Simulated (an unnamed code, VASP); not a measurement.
# SnTeS in two plane-wave programs, part 3 of 3

Wanted: the spread between two codes on one cell, functional and k mesh. The cell is taken from a series of runs on this material, whose earlier steps may have relaxed, scaled, displaced or heated it; both programs get it as it stands.

VASP 6.6.1 and the unnamed code.

So far: The structure; the unnamed code: zone-centre phonons, PBE, pair 1; VASP: zone-centre phonons, PBE, pair 1; Comparison.

## Step 5: VASP: zone-centre phonons, PBE, pair 2

Level of this step: PBE; plane waves and PAW (Sn_d, S, Te) (VASP).

Second derivatives magnify differences that forces hide, and they need a tight electronic threshold.

Contents of INCAR:

```
SYSTEM = SnTeS
PREC = Accurate
ENCUT = 500
EDIFF = 1E-08
NELM = 120
ISMEAR = 1
SIGMA = 0.2
LREAL = .FALSE.
ALGO = Normal
GGA = PE
NBANDS = 19
LORBIT = 11
LWAVE = .FALSE.
LCHARG = .FALSE.
ISIF = 2
IBRION = 8
LASPH = .TRUE.
GGA_COMPAT = .FALSE.
NELMDL = -8
KPAR = 2
```

Contents of POSCAR:

```
SnTeS
1.0
    3.9340421542      0.0000000000      0.0000000000
   -1.9670210771      3.4069804451      0.0000000000
    0.0000000000      0.0000000000     30.0000000000
Sn S Te
1 1 1
Direct
    0.0000000000      0.0000000000      0.3372981138
    0.3333333333      0.6666666667      0.3843670641
    0.6666666667      0.3333333333      0.2750014887
```

Contents of KPOINTS:

```
Automatic mesh
0
Gamma
12 12 1
0 0 0
```

The projector-augmented-wave data sets are Sn_d, S and Te (PBE family, release 64).

Command:

```console
$ mpirun -np 2 vasp_std
```

Numbers of over 12 decimals in the logs are rounded to 6 here.

Log:

```text
[... set-up lines as in an earlier step ...]
 entering main loop
       N       E                     dE             d eps       ncg     rms          rms(c)
DAV:   1     0.169120705200E+03    0.16912E+03   -0.10091E+04   866   0.979E+02
DAV:   2     0.835180715442E+01   -0.16077E+03   -0.15699E+03   957   0.212E+02
DAV:   3    -0.112462505426E+02   -0.19598E+02   -0.19531E+02   936   0.837E+01
DAV:   4    -0.118589609996E+02   -0.61271E+00   -0.61148E+00  1031   0.176E+01
[...]
DAV:  31    -0.115290633539E+02   -0.36589E-07    0.25285E-10   804   0.488E-05    0.109E-04
DAV:  32    -0.115290633817E+02   -0.27854E-07    0.29046E-10   717   0.398E-05    0.234E-05
DAV:  33    -0.115290633907E+02   -0.89249E-08    0.39724E-10   721   0.241E-05
   1 F= -.11529063E+02 E0= -.11528795E+02  d E =-.806491E-03
 Linear response reoptimize wavefunctions to high precision
DAV:   1    -0.115290633958E+02   -0.51509E-08    0.39774E-10   752   0.165E-05
DAV:   2    -0.115290633958E+02   -0.54570E-11    0.43006E-10   585   0.577E-06
 Linear response DOF=           6
 Linear response progress:
[...]
RMM:   9    -0.431426560193E-01   -0.15533E-07    0.16238E-07  6391   0.106E-04    0.193E-05
RMM:  10    -0.431426238692E-01    0.32150E-07   -0.92820E-09  5859   0.344E-05    0.691E-06
RMM:  11    -0.431426280681E-01   -0.41988E-08   -0.14068E-08  5912   0.158E-05    0.264E-06
 first order change of Fermi-energy  -0.34758E-04
 force on displaced ion       3 direction 1 :  -1.822  -0.000   0.000
 Linear response progress:
  Degree of freedom:   6/  6
       N       E                     dE             d eps       ncg     rms          rms(c)
RMM:   1    -0.767210656884E-01   -0.76721E-01    0.41286E-02  1623   0.100E+00
RMM:   2    -0.762741979332E-01    0.44687E-03   -0.19046E-03  1375   0.217E-01    0.931E-02
RMM:   3    -0.761806821668E-01    0.93516E-04   -0.17614E-04  1351   0.740E-02    0.622E-02
RMM:   4    -0.762917817449E-01   -0.11110E-03   -0.52358E-05  1301   0.380E-02    0.308E-02
[...]
RMM:  14    -0.762731388937E-01   -0.19045E-07   -0.22947E-08  1444   0.644E-05    0.130E-05
RMM:  15    -0.762732015289E-01   -0.62635E-07   -0.18884E-08  1466   0.595E-05    0.126E-05
RMM:  16    -0.762731925280E-01    0.90009E-08    0.44320E-08  1514   0.257E-05    0.671E-06
 first order change of Fermi-energy  -0.77338E+00
 force on displaced ion       3 direction 3 :  -0.000   0.000  -4.735
 Linear response finished
```

From OUTCAR (step 5):

```text
  Total       -0.4967104     -0.4967104      0.0029731      0.0000000      0.0000000      0.0000000
  in kB       -1.9791738     -1.9791738      0.0118465      0.0000000      0.0000000      0.0000000
  external PRESSURE =      -1.3155004 kB  Pullay stress =       0.0000000 kB

 POSITION                                       TOTAL-FORCE (eV/Angst)
 -----------------------------------------------------------------------------------
      0.00000      0.00000     10.11894         0.000000     -0.000000     -0.002366
     -0.00000      2.27132     11.53101        -0.000000      0.000000      0.008412
      1.96702      1.13566      8.25004        -0.000000     -0.000000     -0.006046
 -----------------------------------------------------------------------------------
    total drift:                               -0.000000     -0.000000     -0.001263

[... 2 further parts left out ...]
```

## Step 6: unnamed code: zone-centre phonons, PBE, pair 2

The same cell, functional, mesh and smearing now go to the unnamed code, which takes its cutoff from its data sets.

The cell is taken from a series of runs on this material, whose earlier steps may have relaxed, scaled, displaced or heated it; both programs get it as it stands.

Contents of input.yaml:

```yaml
crystal:
  lattice:
    - [3.9340421542, 0.0, 0.0]
    - [-1.9670210771, 3.4069804451, 0.0]
    - [0.0, 0.0, 30.0]
  atoms:
    - { symbol: Sn, position: [0.0, 0.0, 0.3372981138] }
    - { symbol: S, position: [0.3333333333, 0.6666666667, 0.3843670641] }
    - { symbol: Te, position: [0.6666666667, 0.3333333333, 0.2750014887] }
  periodic: [true, true, false]
kpoints:
  mp_grid: { grid: [12, 12, 1] }
hamiltonian:
  xc: pbe
  pseudopotentials: { kind: paw, paw: { folder: soft_1 } }
scf:
  occupations: { method: methfessel_paxton, width: 0.2 }
output:
  eigenvalues: true
phonons:
  method: dfpt
```

Command:

```console
$ dft run input.yaml --threads 8 --pin off --max-ram 16384MiB --backend cpu --events-out ev --progress --plain --runs-dir out
```

Log:

```text
[...]
Crystal: 3 atoms, lattice volume = 402.096 Å³
Basis set: ecut = 420 eV, 7937 PW (Γ), exchange–correlation on 54×54×432 points (8 copies of the dense FFT grid, shifted against one another)
Bands: 22, of which v1, the nominal top of the filled ones, is band 18 counted from 1 (17 counted from 0)
Symmetry: 6 space group operations
k-points: 43 of 144 (irreducible under 2 space group operations, time reversal used)
[...]
k-point 2: bands = [... 14 lower, -7.4876, -7.0041, -6.6675, -5.4033, -4.2101, -2.3210, -1.1938, -1.0811]
  k-point 42: bands = [... 14 lower, -9.1144, -8.2435, -7.1096, -6.4143, -4.4213, -1.5140, -0.8253, -0.4319]
  ° read free of the cell's end (the report's vacuum.weakly_bound_levels)
[...]
ASR residual: 2.689e-5 → 0.000e0 eV/Å²; symmetrization residual: 1.798e-5 eV/Å²
  ASR residual per site (eV/Å²): 2.69e-5 1.78e-5 6.50e-6
  Γ frequencies (cm⁻¹): 0.00 0.00 0.00 84.42 84.42 136.06 151.06 151.06 278.87
[...]
[key lines of the parts left out:]
SCF converged after 12 iterations
Free energy (F): -13906.837248 eV
Fermi energy:    -5.301182 eV
```

Elapsed: 93 s, on 8 threads of Arm Neoverse N1, shared host; peak memory 1.9 GiB.

## Step 7: Side by side

What differs besides the data sets and the points named for the pairs above, as far as they apply: the data sets hold 36 valence electrons in the unnamed code (on its PAW soft_1 files) and 26 in VASP. Total energies have different zeros and are not compared.

Compared:

```csv
quantity,unnamed code,VASP,difference
optical mode 1 to 2 (cm⁻¹),84.4,85.0,-0.70 %
optical mode 3 (cm⁻¹),136.1,136.8,-0.52 %
optical mode 4 to 5 (cm⁻¹),151.1,149.5,+1.05 %
optical mode 6 (cm⁻¹),278.9,279.3,-0.16 %
```

Modes are paired by rising frequency, not by their patterns, so a pair may set unlike modes beside each other; they are those without the splitting of longitudinal modes. Where the cell holds vacuum, a pressure given here is an average over it and none of the material.

## Step 8: What came out

```json
{
  "r.m.s. difference of the optical zone-centre modes, each program's sorted by frequency (zone-centre phonons, PBE, pair 1)": "1.0 cm⁻¹",
  "difference in optical mode 5 (zone-centre phonons, PBE, pair 1)": "+1.1 %",
  "r.m.s. difference of the optical zone-centre modes, each program's sorted by frequency (zone-centre phonons, PBE, pair 2)": "1.0 cm⁻¹",
  "difference in optical mode 4 to 5 (zone-centre phonons, PBE, pair 2)": "+1.0 %"
}
```

What this shows: The r.m.s. difference of the optical zone-centre modes, each program's sorted by frequency is 1.0 cm⁻¹ (zone-centre phonons, PBE, pair 1). The data sets hold unlike numbers of valence electrons (36 in the unnamed code and 26 in VASP), so part of the differences may come from the potentials. Among the rows given in per cent, the largest difference of the zone-centre phonons, PBE, pair 1 pair is in optical mode 5, +1.1 %. Among the rows given in per cent, the largest difference of the zone-centre phonons, PBE, pair 2 pair is in optical mode 4 to 5, +1.0 %. Such differences can come from data sets, numerical settings and the points named under the comparisons, not from the functional's error against experiment.

[Lines on the potential files, build, host, timing and source positions are cut from VASP's logs without a mark.]

[Logs are printed without paths, hosts, clocks, repeated set-up lines and the standing remarks that a program may print on its own settings, such as how far it seeks lower states.]

[Hosts, paths, dates, database ids (printed as entryN), source tags and the programs' standing remarks are cut or masked in the printed files.]

[VASP runs that did not converge can be left out without a line of their own.]
